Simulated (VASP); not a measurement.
Here is the system:

```xyz
1
Lattice="0.0000 2.4399 2.4399 2.4399 0.0000 2.4399 2.4399 2.4399 0.0000" Properties=species:S:1:pos:R:3 pbc="T T T"
Ca     0.0000     0.0000     0.0000
```

Level of theory: PBEsol GGA, VASP's PBE PAW potentials (set 64) (plane waves; VASP). Settings: 500 eV cut-off, 9×9×9 Γ-centred mesh, Gaussian smearing of 0.050 eV, potentials Ca_sv.

Energy and stress use the plane-wave basis of the starting cell.

### Question
The ions, cell shape and volume at an external pressure of 20.0 GPa are relaxed. Give the cell that the relaxation ends in.

### Answer

```xyz
1
Lattice="0.0000 2.3007 2.3007 2.3007 0.0000 2.3007 2.3007 2.3007 0.0000" Properties=species:S:1:pos:R:3 pbc="T T T"
Ca     0.0000     0.0000     0.0000
```
Space group Fm-3m (225), at a tolerance of 0.03 Å.

### Question
How do energy and volume change from the first to the last step?

### Answer
The energy (σ→0) changes by +430.0 meV/atom and the volume by -16.2 %, in 3 ionic steps.

The compound is Ca in the fcc structure. This run relaxes it under an external pressure of 20 GPa. Symmetry was kept, so distortions that lower it aren't found.
